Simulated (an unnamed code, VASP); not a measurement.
# SiTc (linear Tc-Si chain): VASP beside the unnamed code, part 2 of 2

Wanted: the spread between two codes on one cell, functional and k mesh. The structure shown is the end of the unnamed-code relaxation below.

VASP 6.6.1 and the unnamed code.

So far: Set-up; the unnamed code: relaxation, PBE.

## Step 3: VASP: single point, PBE

Level of this step: VASP Kohn-Sham DFT of a periodic cell, PBE, VASP PAW PBE potentials, recommended, spin-polarised from a ferromagnetic start; plane waves and PAW (Tc_pv, Si) (VASP).

The same cell, functional, mesh and smearing now go to VASP, with its own data sets.

Lines of VASP's logs that name or quote its potential files are left out.

INCAR

```
SYSTEM = SiTc
PREC = Accurate
ENCUT = 520
EDIFF = 1E-7
ISMEAR = -1
SIGMA = 0.05
LREAL = .FALSE.
LASPH = .TRUE.
NELM = 150
ALGO = Normal
ISIF = 2
LWAVE = .FALSE.
LCHARG = .TRUE.
ISPIN = 2
MAGMOM = 2 0
LORBIT = 11
LMAXMIX = 4
GGA = PE
LELF = .TRUE.
LVHAR = .TRUE.
NBANDS = 20
```

POSCAR

```
SiTc
1.0
    7.5000000000      0.0000000000      0.0000000000
    0.0000000000      7.5000000000      0.0000000000
    0.0000000000      0.0000000000      4.6523051721
Tc Si
1 1
Direct
    0.5000000000      0.5000000000      0.0000000000
    0.5000000000      0.5000000000      0.5000000000
```

KPOINTS

```
regular mesh
0
G
  1 1 16
  0 0 0
```

Potentials, in the order of the species: Tc_pv and Si (PBE family, release 64).

Started as:

```console
$ mpirun -np 1 vasp_std > vasp.out
```

Numbers of over 12 decimals in the logs are rounded to 6 here.

What it wrote:

```text
[banner, memory and clock lines left out]
POSCAR found type information on POSCAR TcSi
 POSCAR found :  2 types and       2 ions
 LDA part: xc-table for (Slater+PW92), standard interpolation
 POSCAR, INCAR and KPOINTS ok, starting setup
 FFT: planning ... GRIDC
 FFT: planning ... GRID_SOFT
 FFT: planning ... GRID
 WAVECAR not read
 entering main loop
N       E                     dE             d eps       ncg     rms          rms(c)
DAV:   1     0.877255480050E+02    0.87726E+02   -0.71578E+03   984   0.576E+02
DAV:   2    -0.644992108850E+01   -0.94175E+02   -0.90428E+02   912   0.137E+02
DAV:   3    -0.997096063317E+01   -0.35210E+01   -0.33636E+01   840   0.283E+01
DAV:   4    -0.100102881117E+02   -0.39327E-01   -0.39259E-01   848   0.326E+00
DAV:   5    -0.100110976419E+02   -0.80953E-03   -0.80950E-03   876   0.428E-01    0.981E+00
DAV:   6    -0.101985744004E+02   -0.18748E+00   -0.31425E+00   740   0.982E+00    0.456E+00
DAV:   7    -0.995698741422E+01    0.24159E+00   -0.14759E+00   760   0.685E+00    0.383E+00
DAV:   8    -0.993488144925E+01    0.22106E-01   -0.15141E-01   732   0.230E+00    0.162E+00
DAV:   9    -0.993253289265E+01    0.23486E-02   -0.46394E-02   744   0.116E+00    0.431E-01
DAV:  10    -0.993176618814E+01    0.76670E-03   -0.43740E-03   764   0.310E-01    0.186E-01
DAV:  11    -0.993191531463E+01   -0.14913E-03   -0.68260E-04   784   0.122E-01    0.952E-02
DAV:  12    -0.993239666822E+01   -0.48135E-03   -0.67563E-04   740   0.115E-01    0.621E-02
DAV:  13    -0.993287765914E+01   -0.48099E-03   -0.18496E-04   728   0.736E-02    0.276E-02
DAV:  14    -0.993330594749E+01   -0.42829E-03   -0.21635E-04   720   0.747E-02    0.180E-02
DAV:  15    -0.993336743484E+01   -0.61487E-04   -0.51472E-05   732   0.332E-02    0.970E-03
DAV:  16    -0.993353422648E+01   -0.16679E-03   -0.78926E-05   720   0.410E-02    0.549E-03
DAV:  17    -0.993361841728E+01   -0.84191E-04   -0.59069E-05   728   0.290E-02    0.302E-03
DAV:  18    -0.993361563006E+01    0.27872E-05   -0.71851E-06   748   0.115E-02    0.143E-03
DAV:  19    -0.993361530202E+01    0.32804E-06   -0.11172E-06   760   0.515E-03    0.850E-04
DAV:  20    -0.993361553580E+01   -0.23378E-06   -0.32111E-07   680   0.285E-03    0.423E-04
DAV:  21    -0.993361563381E+01   -0.98005E-07   -0.79175E-08   700   0.130E-03
   1 F= -.99336156E+01 E0= -.99236703E+01  d E =-.198907E-01  mag=     3.0700
```

From OUTCAR (step 3):

```text
 ion  position               nearest neighbor table
   1  0.500  0.500  0.000-   2 2.33   2 2.33
   2  0.500  0.500  0.500-   1 2.33   1 2.33

The overall configuration has the point symmetry D_4h.

----------------------------------------------------------------------------------------

  volume of cell :     261.6922

  direct lattice vectors                    reciprocal lattice vectors
     7.500000000  0.000000000  0.000000000     0.133333333  0.000000000  0.000000000
     0.000000000  7.500000000  0.000000000     0.000000000  0.133333333  0.000000000
     0.000000000  0.000000000  4.652305172     0.000000000  0.000000000  0.214947206

 Following reciprocal coordinates:
            Coordinates               Weight
  0.000000  0.000000  0.000000      1.000000
  0.000000  0.000000  0.062500      2.000000
  0.000000  0.000000  0.125000      2.000000
  0.000000  0.000000  0.187500      2.000000
  0.000000  0.000000  0.250000      2.000000
  0.000000  0.000000  0.312500      2.000000
  0.000000  0.000000  0.375000      2.000000
  0.000000  0.000000  0.437500      2.000000
  0.000000  0.000000  0.500000      1.000000
   k-points           NKPTS =      9   k-points in BZ     NKDIM =      9   number of bands    NBANDS=     20
   number of dos      NEDOS =    301   number of ions     NIONS =      2
   total plane-waves  NPLWV = 112896
   dimension x,y,z NGX =    56 NGY =   56 NGZ =   36
   dimension x,y,z NGXF=   112 NGYF=  112 NGZF=   72
   ions per type =               1   1
[...]
9      -4.3162      1.00000
     10      -3.5668      1.00000
     11       0.3639      0.00000
     12       0.3639      0.00000
     13       0.7332      0.00000
     14       0.7332      0.00000
     15       2.2213      0.00000
     16       2.8025      0.00000
     17       3.5396      0.00000
     18       4.0386      0.00000
     19       4.6736      0.00000
     20       5.4551      0.00000
 Fermi energy:        -2.5037856718

 spin component 2

 k-point     1 :       0.0000    0.0000    0.0000
  band No.  band energies     occupation
      1     -40.3319      1.00000
      2     -40.0675      1.00000
      3     -40.0675      1.00000
      4     -10.0523      1.00000
      5      -2.9156      0.99974
      6      -2.9156      0.99974
      7      -2.6355      0.93300
      8      -2.6355      0.93300
      9      -2.2321      0.00434
     10      -1.8680      0.00000
     11      -1.8138      0.00000
     12      -1.7869      0.00000
     13       1.2672      0.00000
     14       2.5614      0.00000
     15       2.6836      0.00000
     16       3.4625      0.00000
     17       3.4625      0.00000
     18       4.2157      0.00000
     19       5.0622      0.00000
     20       5.4881      0.00000

 k-point     2 :       0.0000    0.0000    0.0625
  band No.  band energies     occupation
      1     -40.3321      1.00000
      2     -40.0675      1.00000
      3     -40.0675      1.00000
      4     -10.0192      1.00000
      5      -3.1486      1.00000
      6      -3.1486      1.00000
      7      -2.4250      0.17132
      8      -2.3634      0.05691
      9      -2.3634      0.05691
     10      -1.8671      0.00000
     11      -1.8100      0.00000
     12      -1.7836      0.00000
     13       1.3467      0.00000
     14       2.5809      0.00000
     15       2.8620      0.00000
     16       3.4736      0.00000
     17       3.4736      0.00000
     18       4.2255      0.00000
     19       5.0647      0.00000
     20       5.4211      0.00000

 k-point     3 :       0.0000    0.0000    0.1250
  band No.  band energies     occupation
      1     -40.3328      1.00000
      2     -40.0675      1.00000
      3     -40.0675      1.00000
      4      -9.9210      1.00000
      5      -3.4417      1.00000
      6      -3.4417      1.00000
      7      -2.9188      0.99975
      8      -1.9535      0.00002
      9      -1.9535      0.00002
     10      -1.8454      0.00000
     11      -1.7993      0.00000
     12      -1.7742      0.00000
     13       1.4974      0.00000
     14       2.6392      0.00000
     15       3.3709      0.00000
     16       3.4943      0.00000
     17       3.4943      0.00000
     18       4.2545      0.00000
     19       5.0559      0.00000
     20       5.2220      0.00000

 k-point     4 :       0.0000    0.0000    0.1875
  band No.  band energies     occupation
      1     -40.3338      1.00000
      2     -40.0674      1.00000
      3     -40.0674      1.00000
      4      -9.7621      1.00000
      5      -3.6993      1.00000
      6      -3.6993      1.00000
      7      -3.5498      1.00000
      8      -1.8034      0.00000
      9      -1.7831      0.00000
     10      -1.7600      0.00000
     11      -1.5028      0.00000
     12      -1.5028      0.00000
     13       1.6406      0.00000
     14       2.7357      0.00000
     15       3.4733      0.00000
     16       3.4733      0.00000
     17       4.0621      0.00000
     18       4.3008      0.00000
     19       4.9548      0.00000
     20       4.9554      0.00000

 k-point     5 :       0.0000    0.0000    0.2500
  band No.  band energies     occupation
      1     -40.3349      1.00000
      2     -40.0674      1.00000
      3     -40.0674      1.00000
      4      -9.5509      1.00000
      5      -4.2085      1.00000
      6      -3.9137      1.00000
      7      -3.9137      1.00000
      8      -1.7638      0.00000
      9      -1.7497      0.00000
     10      -1.7432      0.00000
     11      -1.0218      0.00000
     12      -1.0218      0.00000
     13       1.7775      0.00000
     14       2.8690      0.00000
     15       3.3053      0.00000
     16       3.3053      0.00000
     17       4.3602      0.00000
     18       4.3607      0.00000
     19       4.7862      0.00000
     20       4.7862      0.00000

 k-point     6 :       0.0000    0.0000    0.3125
  band No.  band energies     occupation
      1     -40.3361      1.00000
      2     -40.0674      1.00000
      3     -40.0674      1.00000
      4      -9.3031      1.00000
      5      -4.8311      1.00000
      6      -4.0823      1.00000
      7      -4.0823      1.00000
      8      -1.7443      0.00000
      9      -1.7261      0.00000
     10      -1.6931      0.00000
     11      -0.5181      0.00000
     12      -0.5181      0.00000
     13       1.9180      0.00000
     14       2.9363      0.00000
     15       2.9363      0.00000
     16       3.0350      0.00000
     17       4.0675      0.00000
     18       4.4278      0.00000
     19       4.8288      0.00000
     20       4.8288      0.00000

------------------------ aborting loop because EDIFF is reached ----------------------------------------

  FORCE on cell =-STRESS in cart. coord.  units (eV):
  Direction    XX          YY          ZZ          XY          YZ          ZX
  --------------------------------------------------------------------------------------
  augment    39.39000    39.39000    40.30697     0.00000     0.00000    -0.00000
  -------------------------------------------------------------------------------------
  Total       -0.0407399     -0.0407399     -0.0365103      0.0000000      0.0000000      0.0000000
  in kB       -0.2494250     -0.2494250     -0.2235300      0.0000000      0.0000000      0.0000000
  external PRESSURE =      -0.2407933 kB  Pullay stress =       0.0000000 kB

 VOLUME and BASIS-vectors are now :
 -----------------------------------------------------------------------------
  energy-cutoff  :      520.00
  volume of cell :      261.69
      direct lattice vectors                 reciprocal lattice vectors
     7.500000000  0.000000000  0.000000000     0.133333333  0.000000000  0.000000000
     0.000000000  7.500000000  0.000000000     0.000000000  0.133333333  0.000000000
     0.000000000  0.000000000  4.652305172     0.000000000  0.000000000  0.214947206

 POSITION                                       TOTAL-FORCE (eV/Angst)
 -----------------------------------------------------------------------------------
      3.75000      3.75000      0.00000         0.000000      0.000000      0.000000
      3.75000      3.75000      2.32615         0.000000      0.000000      0.000000
 -----------------------------------------------------------------------------------
    total drift:                                0.000000      0.000000      0.000000

  FREE ENERGIE OF THE ION-ELECTRON SYSTEM (eV)
  ---------------------------------------------------
  free  energy   TOTEN  =        -9.9336156338 eV

  energy  without entropy=       -9.9137249716  energy(sigma->0) =       -9.92367030

 total charge
# of ion       s       p       d       tot
------------------------------------------
    1        0.382   6.166   5.146  11.694
    2        0.873   0.773   0.000   1.646
--------------------------------------------------
tot          1.255   6.939   5.146  13.340

 magnetization (x)
# of ion       s       p       d       tot
------------------------------------------
    1        0.162   0.022   2.486   2.671
    2       -0.007  -0.099   0.000  -0.106
--------------------------------------------------
tot          0.155  -0.076   2.486   2.565

[... 3 further parts left out ...]
```

## Step 4: Side by side

Known differences besides the potentials themselves: the data sets hold 19 valence electrons in the unnamed code (on its default PAW (the set named soft_2) files) and 17 in VASP; the cutoff is 500 eV in the unnamed code and 520 eV in VASP; the unnamed code's pressure holds a Pulay correction, VASP's none; site moments are counted in spheres of each program's own size. Total energies have different zeros and are not compared.

The two programs side by side:

```csv
quantity,unnamed code,VASP,difference
pressure (GPa),-0.01,-0.02,+0.02
total moment (μB),3.08,3.07,+0.01
moment on Tc1 (μB),2.02,2.67,-0.65
moment on Si2 (μB),-0.09,-0.11,+0.01
```

## Step 5: Outcome

- difference in total moment (single point, PBE): 0.011 μB

In words: The difference in total moment is 0.011 μB (single point, PBE). The data sets hold unlike numbers of valence electrons (19 in the unnamed code and 17 in VASP), so part of the differences may come from the potentials. 1 further pair of this series is not shown here. How closely two codes agree says nothing of how well the functional describes the real material.

[Lines on the potential files, build, host, timing and source positions are cut from VASP's logs without a mark.]

[Logs are printed without paths, hosts, clocks, repeated set-up lines and the standing remarks that a program may print on its own settings, such as how far it seeks lower states.]

[Hosts, paths, dates, database ids (printed as entryN), source tags and the programs' standing remarks are cut or masked in the printed files.]

[VASP runs that did not converge can be left out without a line of their own.]
